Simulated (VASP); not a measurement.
# Al15Os (Im-3m) in VASP: single point with PBEsol

Aim: the single point of Al15Os with PBEsol.

All numbers are computed with VASP 6.6.1; they aren't measurements. Logs are shortened: lines on timing, memory, paths and dates and some standing lists are left out, and cuts for length are marked.

### Step 1. The cell of the first run

Symmetry: Im-3m, No. 229, cubic system. The conventional cell has a = 7.924 Å, b = 7.924 Å, c = 7.924 Å, α = 90.00°, β = 90.00°, γ = 90.00°. Within 3.6 Å of Al (site symmetry mm2) lie 11 Al at 2.76 to 2.84 Å and 1 Os at 2.76 Å. Within 3.7 Å of Al (site symmetry 4/mmm) lie 12 Al at 2.80 to 2.84 Å. Within 3.6 Å of Os (site symmetry m-3m) lie 12 Al at 2.76 Å.

### Step 2. Single point, PBEsol

INCAR reads:

```
SYSTEM = Al15Os
  PREC = Accurate
  ENCUT = 520
  EDIFF = 1E-6
  ISMEAR = -1
  SIGMA = 0.08
  LREAL = Auto
  LASPH = .TRUE.
  NELM = 80
  ALGO = Normal
  ISIF = 2
  LWAVE = .FALSE.
  LCHARG = .FALSE.
  GGA = PS
  NBANDS = 40
```

KPOINTS reads:

```
regular mesh
0
G
  6 6 6
  0 0 0
```

POSCAR reads:

```
Al15Os
1.0
   -3.9619815214      3.9619815214      3.9619815214
    3.9619815214     -3.9619815214      3.9619815214
    3.9619815214      3.9619815214     -3.9619815214
Al Os
15 1
Direct
   -0.0069294302      0.2465352849      0.7465352849
    0.0000000000      0.5000000000      0.5000000000
    0.0069294302      0.7534647151      0.2534647151
    0.2534647151      0.0000000000      0.7465352849
    0.0000000000      0.0000000000      0.0000000000
    0.2534647151      0.2465352849      0.5000000000
    0.2534647151      0.5069294302      0.2534647151
    0.5000000000      0.7534647151      0.7465352849
    0.2534647151      0.7534647151      0.0069294302
    0.5000000000      0.2465352849      0.2534647151
    0.7465352849      0.4930705698      0.7465352849
    0.5000000000      0.5000000000      0.0000000000
    0.7465352849      0.7534647151      0.5000000000
    0.7465352849      0.0000000000      0.2534647151
    0.7465352849      0.2465352849     -0.0069294302
    0.5000000000      0.0000000000      0.5000000000
```

Potentials or basis: VASP PAW PBE potentials, release 64 (Al, Os).

Started as:

```bash
$ cat potpaw_PBE.64/Al/POTCAR potpaw_PBE.64/Os/POTCAR > POTCAR
$ mpirun -np 1 vasp_std > vasp.out
```

OUTCAR:

```text
SYSTEM = Al15Os
   PREC = Accurate
   ENCUT = 520
   EDIFF = 1E-6
   ISMEAR = -1
   LREAL = Auto
   LASPH = .TRUE.
   NELM = 80
   ISIF = 2
   GGA = PS

 ion  position               nearest neighbor table
   1  0.993  0.247  0.747-  11 2.76  13 2.76  14 2.76  15 2.76  16 2.76   5 2.80   2 2.80  12 2.84
                             4 2.84   7 2.84   6 2.84   9 2.84
   2  0.000  0.500  0.500-   1 2.80   3 2.80   7 2.80  11 2.80   8 2.80   4 2.80  14 2.80  10 2.80
                            13 2.84  15 2.84   6 2.84   9 2.84
   3  0.007  0.753  0.253-   4 2.76   6 2.76   7 2.76   9 2.76  16 2.76   2 2.80   5 2.80  12 2.84
                            13 2.84  11 2.84  15 2.84  14 2.84
   4  0.253  0.000  0.747-   3 2.76   6 2.76   8 2.76  15 2.76  16 2.76  12 2.80   2 2.80   5 2.84
                             1 2.84   9 2.84  10 2.84  13 2.84
   5  0.000  0.000  0.000-   1 2.80   3 2.80   9 2.80  15 2.80  10 2.80   6 2.80  13 2.80   8 2.80
                             4 2.84   7 2.84  11 2.84  14 2.84
   6  0.253  0.247  0.500-   3 2.76   4 2.76  10 2.76  11 2.76  16 2.76  12 2.80   5 2.80   2 2.84
                             7 2.84   1 2.84   8 2.84  14 2.84
   7  0.253  0.507  0.253-   3 2.76   8 2.76   9 2.76  13 2.76  16 2.76   2 2.80  12 2.80   5 2.84
                             6 2.84   1 2.84  10 2.84  15 2.84
   8  0.500  0.753  0.747-   4 2.76   7 2.76  13 2.76  15 2.76  16 2.76   5 2.80   2 2.80  12 2.84
                            11 2.84  14 2.84   6 2.84   9 2.84
   9  0.253  0.753  0.007-   3 2.76   7 2.76  10 2.76  14 2.76  16 2.76   5 2.80  12 2.80   2 2.84
                             8 2.84   4 2.84   1 2.84  11 2.84
  10  0.500  0.247  0.253-   6 2.76   9 2.76  11 2.76  14 2.76  16 2.76   2 2.80   5 2.80  12 2.84
                            15 2.84  13 2.84   4 2.84   7 2.84
  11  0.747  0.493  0.747-   1 2.76   6 2.76  10 2.76  15 2.76  16 2.76   2 2.80  12 2.80   5 2.84
                             9 2.84  13 2.84   8 2.84   3 2.84
  12  0.500  0.500  0.000-   7 2.80   9 2.80  11 2.80  15 2.80  14 2.80  13 2.80   6 2.80   4 2.80
                             8 2.84   3 2.84  10 2.84   1 2.84
  13  0.747  0.753  0.500-   1 2.76   7 2.76   8 2.76  14 2.76  16 2.76   5 2.80  12 2.80   2 2.84
                             3 2.84   4 2.84  11 2.84  10 2.84
  14  0.747  0.000  0.253-   1 2.76   9 2.76  10 2.76  13 2.76  16 2.76   2 2.80  12 2.80   5 2.84
                            15 2.84   6 2.84   8 2.84   3 2.84
  15  0.747  0.247  0.993-   1 2.76   4 2.76   8 2.76  11 2.76  16 2.76  12 2.80   5 2.80   2 2.84
                             3 2.84   7 2.84  14 2.84  10 2.84
  16  0.500  0.000  0.500-   1 2.76   3 2.76   4 2.76   6 2.76   7 2.76   8 2.76   9 2.76  10 2.76
                            11 2.76  13 2.76  14 2.76  15 2.76

  LATTYP: Found a body centered cubic cell.
 ALAT       =     7.9239630428

  Lattice vectors:

 A1 = (  -3.9619815214,   3.9619815214,   3.9619815214)
 A2 = (   3.9619815214,  -3.9619815214,   3.9619815214)
 A3 = (   3.9619815214,   3.9619815214,  -3.9619815214)

Analysis of symmetry for initial positions (statically):
=====================================================================
 Subroutine PRICEL returns:
 Original cell was already a primitive cell.

 Routine SETGRP: Setting up the symmetry group for a
 body centered cubic supercell.

 Subroutine GETGRP returns: Found 48 space group operations
 (whereof 16 operations were pure point group operations)
 out of a pool of 48 trial point group operations.

The static configuration has the point symmetry D_4h.
 The point group associated with its full space group is O_h .

Analysis of symmetry for dynamics (positions and initial velocities):
=====================================================================
 Subroutine PRICEL returns:
 Original cell was already a primitive cell.

 Routine SETGRP: Setting up the symmetry group for a
 body centered cubic supercell.

 Subroutine GETGRP returns: Found 48 space group operations
 (whereof 16 operations were pure point group operations)
 out of a pool of 48 trial point group operations.

The dynamic configuration has the point symmetry D_4h.
 The point group associated with its full space group is O_h .

 Subroutine INISYM returns: Found 48 space group operations
 (whereof 16 operations are pure point group operations),
 and found     1 'primitive' translations

----------------------------------------------------------------------------------------

                                     Primitive cell

  volume of cell :     248.7696

  direct lattice vectors                    reciprocal lattice vectors
    -3.961981521  3.961981521  3.961981521     0.000000000  0.126199478  0.126199478
     3.961981521 -3.961981521  3.961981521     0.126199478  0.000000000  0.126199478
[... 54 lines left out ...]
     0.021033246  0.000000000  0.021033246     0.000000000  0.166666667  0.000000000
     0.021033246  0.021033246  0.000000000     0.000000000  0.000000000  0.166666667

  Length of vectors
     0.029745502  0.029745502  0.029745502

  Shift w.r.t. Gamma in fractional coordinates (k-lattice)
     0.000000000  0.000000000  0.000000000

 Subroutine IBZKPT returns following result:
 ===========================================

 Found     16 irreducible k-points:

 Following reciprocal coordinates:
            Coordinates               Weight
  0.000000  0.000000  0.000000      1.000000
  0.166667  0.000000  0.000000     12.000000
  0.333333  0.000000  0.000000     12.000000
  0.500000  0.000000  0.000000      6.000000
  0.166667  0.166667  0.000000     24.000000
  0.333333  0.166667  0.000000     48.000000
[... 8 lines left out ...]
  0.500000  0.500000  0.333333     12.000000
  0.500000  0.500000  0.500000      1.000000
   k-points           NKPTS =     16   k-points in BZ     NKDIM =     16   number of bands    NBANDS=     40
   number of dos      NEDOS =    301   number of ions     NIONS =     16
   total plane-waves  NPLWV = 157464
   dimension x,y,z NGX =    54 NGY =   54 NGZ =   54
   dimension x,y,z NGXF=   108 NGYF=  108 NGZF=  108
   ions per type =              15   1
   NGX,Y,Z   is equivalent  to a cutoff of  13.08, 13.08, 13.08 a.u.
   NGXF,Y,Z  is equivalent  to a cutoff of  26.16, 26.16, 26.16 a.u.
 SYSTEM =  Al15Os
   PREC   = accura    normal or accurate (medium, high low for compatibility)
   ISTART =      0    job   : 0-new  1-cont  2-samecut
   ICHARG =      2    charge: 1-file 2-atom 10-const
   ISPIN  =      1    spin polarized calculation?
   LNONCOLLINEAR =      F non collinear calculations
   LSORBIT =      F    spin-orbit coupling
   LASPH  =      T    aspherical Exc in radial PAW
   ENCUT  =  520.0 eV  38.22 Ry    6.18 a.u.  12.76 12.76 12.76*2*pi/ulx,y,z
   NELM   =     80;   NELMIN=  2; NELMDL= -5     # of ELM steps
   EDIFF  = 0.1E-05   stopping-criterion for ELM
   LREAL  =      T    real-space projection
   EDIFFG = 0.1E-04   stopping-criterion for IOM
   NSW    =      0    number of steps for IOM
   IBRION =     -1    ionic relax: 0-MD 1-quasi-New 2-CG
   NFREE  =      0    steps in history (QN), initial steepest desc. (CG)
   ISIF   =      2    stress and relaxation
   ISYM   =      2    0-nonsym 1-usesym 2-fastsym
   POTIM  = 0.5000    time-step for ionic-motion
   TEBEG  =    0.0;   TEEND  =   0.0 temperature during run
   PSTRESS=    0.0 pullay stress
   NELECT =      53.0000    total number of electrons
   NUPDOWN=      -1.0000    fix difference up-down
   EMIN   =  10.00;   EMAX   =-10.00  energy-range for DOS
   EFERMI =   0.00;   METHOD = LEGACY
   ISMEAR =    -1;   SIGMA  =   0.08  broadening in eV -4-tet -1-fermi 0-gaus
   EFERMI_NEDOS =   21; number of points for ismear=-14 and -15
   IALGO  =     38    algorithm
   IMIX   =      4    mixing-type and parameters
     AMIX     =   0.40;   BMIX     =  1.00
     AMIX_MAG =   1.60;   BMIX_MAG =  1.00
  volume/ion in A,a.u.               =      15.55       104.92
  Fermi-wavevector in a.u.,A,eV,Ry     =   0.977765  1.847707 13.007493  0.956024
  Thomas-Fermi vector in A             =   2.108488
   LORBIT       =      0    0 simple, 1 ext, 2 COOP (PROOUT), +10 PAW based schemes
   GGA     = PS    functional components
   LHFCALC =     F    Hartree Fock is set to
   AEXX    =    0.0000 exact exchange contribution
   IVDW    =     0    specifies the selected vdW correction
   LEPSILON=     F    determine dielectric tensor
   LRPA    =     F    only Hartree local field effects (RPA)
 non-spin polarized calculation
  energy-cutoff  :      520.00
  volume of cell :      248.77
 maximum number of plane-waves:      6724
 NGX is ok and might be reduce to    54
   NGX = 25   NGY = 25   NGZ = 25

 number of electron      53.0000000 magnetization

 Free energy of the ion-electron system (eV)
  ---------------------------------------------------
  ext. energy  EPLUGINS =         0.00000000
  ---------------------------------------------------
  free energy    TOTEN  =       -74.60263017 eV

  energy without entropy =      -74.42502257  energy(sigma->0) =      -74.51382637

 E-fermi :   8.4445     XC(G=0): -10.6622

 val. band max:        8.4304971752   @ k =   0.3333   0.1667   0.0000
 cond. band min:       8.4540007754   @ k =   0.1667   0.0000   0.0000
 fundamental gap:      0.0235036002
 Fermi energy:         8.4444744513

 k-point     1 :       0.0000    0.0000    0.0000
  band No.  band energies     occupation
      1      -2.9412      2.00000
      2       1.3677      2.00000
      3       1.3677      2.00000
      4       1.3677      2.00000
      5       1.5727      2.00000
      6       1.5727      2.00000
[... 645 lines left out ...]
     37       9.9354      0.00000
     38      10.0497      0.00000
 [bands above 38 left out]

------------------------ aborting loop because EDIFF is reached ----------------------------------------

  FORCE on cell =-STRESS in cart. coord.  units (eV):
  Direction    XX          YY          ZZ          XY          YZ          ZX
  --------------------------------------------------------------------------------------
  -------------------------------------------------------------------------------------
  Total        0.0597422      0.0597422      0.0597422     -0.0000000     -0.0000000     -0.0000000
  in kB        0.3847642      0.3847642      0.3847642     -0.0000000     -0.0000000     -0.0000000
  external PRESSURE =       0.3847642 kB  Pullay stress =       0.0000000 kB

 VOLUME and BASIS-vectors are now :
 -----------------------------------------------------------------------------
  energy-cutoff  :      520.00
  volume of cell :      248.77
      direct lattice vectors                 reciprocal lattice vectors
    -3.961981521  3.961981521  3.961981521     0.000000000  0.126199478  0.126199478
     3.961981521 -3.961981521  3.961981521     0.126199478  0.000000000  0.126199478
     3.961981521  3.961981521 -3.961981521     0.126199478  0.126199478  0.000000000

 POSITION                                       TOTAL-FORCE (eV/Angst)
 -----------------------------------------------------------------------------------
      0.00000      5.91552      1.95354        -0.000000     -0.016107     -0.016107
      3.96198      0.00000      0.00000         0.000000     -0.000000     -0.000000
      3.96198     -1.95354      2.00845         0.000000      0.016107      0.016107
      1.95354      3.96198     -1.95354        -0.016107     -0.000000      0.016107
      0.00000      0.00000      0.00000         0.000000     -0.000000     -0.000000
      1.95354      2.00845     -0.00000        -0.016107      0.016107     -0.000000
[... 8 lines left out ...]
      1.95354      5.91552      0.00000        -0.016107     -0.016107     -0.000000
      0.00000      3.96198      0.00000         0.000000     -0.000000     -0.000000
 -----------------------------------------------------------------------------------
    total drift:                                0.000000      0.000000     -0.000000

  FREE ENERGIE OF THE ION-ELECTRON SYSTEM (eV)
  ---------------------------------------------------
  free  energy   TOTEN  =       -74.6026301651 eV

  energy  without entropy=      -74.4250225670  energy(sigma->0) =      -74.51382637
```

Run time: 8.8 min. Hardware: 1 thread of Intel Xeon Platinum 8375C at 2.90GHz (Ice Lake), shared host; peak memory 0.42 GiB.

What came out:

| Property | Result |
| --- | --- |
| Free energy | -74.6026 eV |
| Pressure | 0.0 GPa |
| Largest force | 0.023 eV/Å |
| Band gap on the k mesh | zero (an odd number of electrons rules out a gap without spin polarisation) |

Forces on the atoms (eV/Å):
```
Al   0.000 -0.016 -0.016
Al   0.000  0.000  0.000
Al   0.000  0.016  0.016
Al  -0.016  0.000  0.016
Al   0.000  0.000  0.000
Al  -0.016  0.016  0.000
Al   0.016  0.000  0.016
Al   0.000 -0.016  0.016
Al   0.016  0.016  0.000
Al   0.000  0.016 -0.016
Al  -0.016  0.000 -0.016
Al   0.000  0.000  0.000
Al   0.016 -0.016  0.000
Al   0.016  0.000 -0.016
Al  -0.016 -0.016  0.000
Os   0.000  0.000  0.000
```

Levels at points of the mesh, in eV from the Fermi level:
```tsv
k point	band 24	band 25	band 26	band 27	band 28	band 29	band 30	band 31
(0.00, 0.00, 0.00)	0.32	0.99	1.34	1.34	1.34	1.41	1.41	1.88
(0.50, 0.00, 0.00)	-1.06	-0.99	-0.21	0.09	0.35	0.94	1.17	1.37
(0.50, 0.50, 0.50)	-0.73	-0.73	-0.39	-0.39	-0.39	0.39	0.68	0.68
```

Caveat: the PAW data sets were made with another functional, which shifts forces and pressure a little; spin-orbit coupling is left out, which moves the levels of the heavy elements.
